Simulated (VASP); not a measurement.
OSZICAR of a VASP run on In$_{2}$O$_{3}$ (space group Ia-3):

**OSZICAR**
```
       N       E                     dE             d eps       ncg     rms          rms(c)
DAV:   1     0.316472379999E+04    0.31647E+04   -0.93287E+04 14604   0.109E+03
DAV:   2     0.223433123986E+03   -0.29413E+04   -0.28130E+04 15482   0.378E+02
DAV:   3    -0.254785061110E+03   -0.47822E+03   -0.46397E+03 15650   0.164E+02
DAV:   4    -0.281631628648E+03   -0.26847E+02   -0.26192E+02 16656   0.382E+01
DAV:   5    -0.282782581311E+03   -0.11510E+01   -0.11455E+01 17048   0.689E+00    0.491E+01
DAV:   6    -0.268436285111E+03    0.14346E+02   -0.70301E+00 19376   0.179E+01    0.290E+01
DAV:   7    -0.263010191390E+03    0.54261E+01   -0.54156E+00 18568   0.101E+01    0.348E+00
DAV:   8    -0.262985691608E+03    0.24500E-01   -0.78534E-01 19024   0.373E+00    0.295E+00
DAV:   9    -0.262975357026E+03    0.10335E-01   -0.51387E-02 15944   0.847E-01    0.446E-01
DAV:  10    -0.262975170019E+03    0.18701E-03   -0.46200E-03 17888   0.369E-01    0.269E-01
DAV:  11    -0.262975256752E+03   -0.86733E-04   -0.40062E-04 19488   0.538E-02    0.101E-01
DAV:  12    -0.262975269778E+03   -0.13026E-04   -0.14312E-05 17704   0.312E-02    0.168E-02
DAV:  13    -0.262975269812E+03   -0.33833E-07   -0.60868E-06 14776   0.130E-02
   1 F= -.26297527E+03 E0= -.26181725E+03  d E =-.231604E+01
```

Q: Which electronic solver shows in the log?

A: It is blocked Davidson (ALGO = Normal, or the opening steps of other solvers). The INCAR had ALGO = Normal.

Q: Can the final energy be trusted as converged?

A: Only as far as self-consistency goes, which was reached. The energy itself is not converged with the basis, since a cutoff of 200 eV is far too low for an oxide with these potentials, and Fermi–Dirac smearing of 0.5 eV adds an entropy term of -2.3 eV per cell. The run stopped with EDIFF = 1E-6, NELM = 100 (LDA (Ceperley-Alder, Perdew-Zunger), plane waves, VASP's LDA PAW potentials (set 64)).

The structure was generated: In2O3 was put into an ordered model structure, a phase also known from measurement. The cell was not relaxed at this level. The run is one of a series of settings (ENCUT = 200, GGA removed, ISMEAR = -1, SIGMA = 0.5, KPOINTS 8×8×8 Γ-centred mesh shifted by (0.5, 0.5, 0.5), POTCAR In_d O (LDA.64 set) against the base run), some of them coarse on purpose.
